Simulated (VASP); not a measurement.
# InP in VASP: how settings move the PBE single point

Aim: see what changed inputs do to the PBE single point of InP (zincblende), under +3.0 % equal strain in all directions.

The runs shown are made with VASP 6.6.1. PAW datasets, plane waves. Computed at 0 K without zero-point motion; spin polarisation is off (in the reference).

### Step 1. The system as given

The cell comes from an earlier relaxation with r2SCAN in another program. Some of the altered inputs switch spin polarisation on.

It is cubic, F-43m (No. 216); a = 6.085 Å in the conventional setting, 28.16 Å³ an atom. Near In stand 4 P at 2.63 Å; near P stand 4 In at 2.63 Å.

As a file:

```
CELL_PARAMETERS angstrom
0.00000 3.04240 3.04240
3.04240 0.00000 3.04240
3.04240 3.04240 0.00000
ATOMIC_POSITIONS crystal
In 0.00000 0.00000 0.00000
P 0.25000 0.25000 0.25000
```

### Step 2. Reference

The input, INCAR:

```
ENCUT = 520.000000
SIGMA = 0.020000
EDIFF = 1.00e-07
GGA = PE
PREC = Accurate
IBRION = -1
ISIF = 2
ISMEAR = -1
NBANDS = 16
NELM = 120
NSW = 0
LASPH = .TRUE.
LCHARG = .TRUE.
LELF = .TRUE.
LWAVE = .FALSE.
LREAL = .FALSE.
```

The input, KPOINTS:

```
KPOINTS created by Atomic Simulation Environment
0
Gamma
8 8 8
0 0 0
```

The input, POSCAR:

```
In P
 1.0000000000000000
     0.0000000000000000    3.0424012639000000    3.0424012639000000
     3.0424012639000000    0.0000000000000000    3.0424012639000000
     3.0424012639000000    3.0424012639000000    0.0000000000000000
 In  P
   1   1
Cartesian
  0.0000000000000000  0.0000000000000000  0.0000000000000000
  1.5212006319500000  1.5212006319500000  1.5212006319500000
```

A file KPOINTS_OPT adds named points for the levels; it doesn't enter the self-consistent loop.

Potentials: the recommended PBE PAW datasets, 18 valence electrons.

Started as:

```console
$ mpirun -np 1 vasp_std
```

The closing lines of the self-consistent loop in OSZICAR:

```text
DAV:  13    -0.836978824844E+01   -0.57934E-06   -0.14783E-06  1168   0.615E-03    0.858E-03
DAV:  14    -0.836978852626E+01   -0.27782E-06   -0.29356E-07  1184   0.494E-03    0.151E-03
DAV:  15    -0.836978853623E+01   -0.99656E-08   -0.11570E-08   920   0.703E-04
   1 F= -.83697885E+01 E0= -.83697519E+01  d E =-.732124E-04
```

Run time: 30 s. Hardware: 1 MPI rank of Intel Xeon Platinum 8488C, shared host; peak memory 0.19 GiB.

It gives: energy (σ→0) -8.3698 eV, pressure -3.24 GPa, gap on the mesh 0.10 eV.

### Step 3. Try 1

The input, INCAR:

```
ENCUT = 520.000000
SIGMA = 0.020000
EDIFF = 1.00e-07
GGA = PE
PREC = Accurate
IBRION = -1
ISIF = 2
ISMEAR = -1
NBANDS = 16
NSW = 0
LASPH = .TRUE.
LCHARG = .FALSE.
LWAVE = .FALSE.
LREAL = .FALSE.
ISPIN = 2
MAGMOM = 1 1
MAXMIX = 5
NELM = 50
```

KPOINTS is that of step 2.

POSCAR is that of step 2.

Started as:

```console
$ mpirun -np 1 vasp_std
```

Standard output, without the iteration lines:

```text
POSCAR found type information on POSCAR InP
 POSCAR found :  2 types and       2 ions
 LDA part: xc-table for (Slater+PW92), standard interpolation
 POSCAR, INCAR and KPOINTS ok, starting setup
 FFT: planning ... GRIDC
 FFT: planning ... GRID_SOFT
 FFT: planning ... GRID
 WAVECAR not read
 entering main loop
```

OSZICAR:

```text
N       E                     dE             d eps       ncg     rms          rms(c)
DAV:   1     0.111787439143E+03    0.11179E+03   -0.82267E+03  1864   0.122E+03
DAV:   2    -0.659562676332E+00   -0.11245E+03   -0.10773E+03  2024   0.293E+02
DAV:   3    -0.817977354043E+01   -0.75202E+01   -0.74807E+01  2448   0.744E+01
DAV:   4    -0.837990470637E+01   -0.20013E+00   -0.20007E+00  2304   0.135E+01
DAV:   5    -0.839018964851E+01   -0.10285E-01   -0.10285E-01  2840   0.256E+00    0.740E+00
DAV:   6    -0.836627724118E+01    0.23912E-01   -0.68663E-01  2848   0.114E+01    0.347E+00
DAV:   7    -0.836922186722E+01   -0.29446E-02   -0.14543E-01  2120   0.293E+00    0.191E+00
DAV:   8    -0.836945604385E+01   -0.23418E-03   -0.20345E-02  2072   0.101E+00    0.968E-01
DAV:   9    -0.836884196186E+01    0.61408E-03   -0.22273E-03  2288   0.415E-01    0.457E-01
DAV:  10    -0.836945805743E+01   -0.61610E-03   -0.90015E-04  2264   0.244E-01    0.115E-01
DAV:  11    -0.836962445175E+01   -0.16639E-03   -0.10430E-04  2360   0.106E-01    0.745E-02
DAV:  12    -0.836973242971E+01   -0.10798E-03   -0.53595E-05  2240   0.522E-02    0.483E-02
DAV:  13    -0.836978348656E+01   -0.51057E-04   -0.53590E-05  2272   0.407E-02    0.546E-03
DAV:  14    -0.836978728634E+01   -0.37998E-05   -0.39330E-06  2480   0.194E-02    0.318E-03
DAV:  15    -0.836978830513E+01   -0.10188E-05   -0.92598E-07  2288   0.788E-03    0.235E-03
DAV:  16    -0.836978842797E+01   -0.12284E-06   -0.72995E-08  2152   0.220E-03    0.140E-03
DAV:  17    -0.836978848610E+01   -0.58128E-07   -0.24879E-08  1728   0.128E-03
   1 F= -.83697885E+01 E0= -.83697519E+01  d E =-.732679E-04  mag=    -0.0000
```

Parts of OUTCAR:

```text
k-points           NKPTS =     29   k-points in BZ     NKDIM =     29   number of bands    NBANDS=     16

   NELECT =      18.0000    total number of electrons

   dimension x,y,z NGX =    32 NGY =   32 NGZ =   32
   dimension x,y,z NGXF=    64 NGYF=   64 NGZF=   64

  energy-cutoff  :      520.00
  volume of cell :       56.32
      direct lattice vectors                 reciprocal lattice vectors
     0.000000000  3.042401264  3.042401264    -0.164343871  0.164343871  0.164343871
     3.042401264  0.000000000  3.042401264     0.164343871 -0.164343871  0.164343871
     3.042401264  3.042401264  0.000000000     0.164343871  0.164343871 -0.164343871

 k-points in reciprocal lattice and weights: KPOINTS created by Atomic Simulation Env
   0.00000000  0.00000000  0.00000000       0.002
   0.12500000  0.00000000  0.00000000       0.016
   0.25000000  0.00000000  0.00000000       0.016
   0.37500000  0.00000000  0.00000000       0.016
   0.50000000  0.00000000  0.00000000       0.008
   0.12500000  0.12500000  0.00000000       0.012
   0.25000000  0.12500000  0.00000000       0.047
   0.37500000  0.12500000  0.00000000       0.047
[... 21 more k-points ...]

 E-fermi :   4.0984

 k-point     1 :       0.0000    0.0000    0.0000
  band No.  band energies     occupation
      1      -9.9737      1.00000
      2      -9.9737      1.00000
      3      -9.9737      1.00000
      4      -9.8703      1.00000
      5      -9.8703      1.00000
      6      -6.7708      1.00000
      7       4.0369      0.95591
      8       4.0369      0.95591
      9       4.0369      0.95591
     10       4.1360      0.13257
     11       8.1085      0.00000
     12       8.1085      0.00000
     13       8.1085      0.00000
     14      12.1149      0.00000
     15      13.2994      0.00000
     16      13.2994      0.00000

 k-point     2 :       0.1250    0.0000    0.0000
  band No.  band energies     occupation
      1      -9.9850      1.00000
      2      -9.9687      1.00000
      3      -9.9687      1.00000
      4      -9.8702      1.00000
      5      -9.8702      1.00000
      6      -6.6224      1.00000
      7       2.4511      1.00000
      8       3.8835      0.99998
      9       3.8835      0.99998
     10       5.2564      0.00000
     11       8.1800      0.00000
     12       8.3485      0.00000
     13       8.3485      0.00000
     14      12.7274      0.00000
     15      12.7274      0.00000
     16      12.8702      0.00000

 k-point     3 :       0.2500    0.0000    0.0000
  band No.  band energies     occupation
      1     -10.0118      1.00000
      2      -9.9580      1.00000
      3      -9.9580      1.00000
      4      -9.8684      1.00000
      5      -9.8684      1.00000
      6      -6.2112      1.00000
      7       0.7837      1.00000
      8       3.5714      1.00000
      9       3.5714      1.00000
     10       5.5024      0.00000
     11       8.7378      0.00000
     12       8.7378      0.00000
     13       9.0417      0.00000
     14      12.5117      0.00000
     15      12.5117      0.00000
     16      12.9324      0.00000

[... the tables of k-points 4 to 29 left out ...]

  Total       -1.1390383     -1.1390383     -1.1390383      0.0000000      0.0000000     -0.0000000
  in kB      -32.4018212    -32.4018212    -32.4018212      0.0000000      0.0000000     -0.0000000
  external PRESSURE =     -32.4018212 kB  Pullay stress =       0.0000000 kB

 POSITION                                       TOTAL-FORCE (eV/Angst)
 -----------------------------------------------------------------------------------
      0.00000      0.00000      0.00000        -0.000000     -0.000000     -0.000000
      1.52120      1.52120      1.52120         0.000000      0.000000      0.000000
 -----------------------------------------------------------------------------------
    total drift:                               -0.000000     -0.000000     -0.000000

  FREE ENERGIE OF THE ION-ELECTRON SYSTEM (eV)
  ---------------------------------------------------
  free  energy   TOTEN  =        -8.3697884861 eV

  energy  without entropy=       -8.3697152182  energy(sigma->0) =       -8.36975185
```

Wall time 58 s (1 MPI rank of Intel Xeon Platinum 8488C, shared host); peak memory 0.22 GiB.

Changed: ISPIN = 2, MAGMOM = 1 1, MAXMIX = 5, NELM = 50. The run ends normally. Against the reference the energy moves by less than 0.1 meV/atom. The run starts with moments and ends with 0.00 μB a cell: no net moment is left.

(Continued in part 2 of 2.)
